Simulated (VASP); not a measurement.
VASP runs on GaN (wurtzite) share one base input (PBE GGA, plane waves, VASP's PBE PAW potentials (set 64)) and change the settings named in each case.

File POSCAR:
```
GaN
1
    1.5950000000    -2.7626210000     0.0000000000
    1.5950000000     2.7626210000     0.0000000000
    0.0000000000     0.0000000000     5.1900000000
Ga N
2 2
Direct
  0.6666670000   0.3333330000   0.5000000000
  0.3333330000   0.6666670000   0.0000000000
  0.6666670000   0.3333330000   0.8770000000
  0.3333330000   0.6666670000   0.3770000000
```

### KPOINTS
```
Automatic mesh
0
Gamma
9 9 5
```

### INCAR
```
SYSTEM = GaN
PREC = Accurate; ENCUT = 520; LREAL = .FALSE.
LASPH = .TRUE.
EDIFF = 1E-6; NELM = 100; ALGO = Normal
LMAXMIX = 4
ISMEAR = 0; SIGMA = 0.05
GGA = PE
ISIF = 2
LWAVE = .FALSE.; LCHARG = .FALSE.
```

POTCAR, in this order: Ga_d N (PBE.64 set). Program: vasp_std.

| change | E(σ→0) (eV/atom) | pressure (GPa) |
|---|---|---|
| base run | -6.0765 | 5.16 |
| ENCUT = 800, POTCAR Ga_d N_h (PBE.64 set) | -6.0795 | [?] |
| POTCAR Ga N (PBE.64 set) | -6.0649 | [?] |
| ENCUT = 800, POTCAR Ga_h N (PBE.64 set) | -6.0828 | 5.46 |
| POTCAR Ga_d N_s (PBE.64 set) | -6.0799 | 5.24 |
| ENCUT = 800 | -6.0798 | 5.19 |

Q: What belongs in the gaps?

A: 
- POTCAR Ga N (PBE.64 set), pressure (GPa): 11.03
- ENCUT = 800, POTCAR Ga_d N_h (PBE.64 set), pressure (GPa): 3.99

Energies of different potentials or functionals have different zeros.

Left out are runs that ran out of time, are held back, or changed the cell or the kind of run, fixed moments of cells without a moment, rows past the twelfth, gaps on odd meshes, pressures of charged cells and columns that move by less than the noise.

The compound is GaN in the wurtzite structure. The cell was not relaxed at this level.
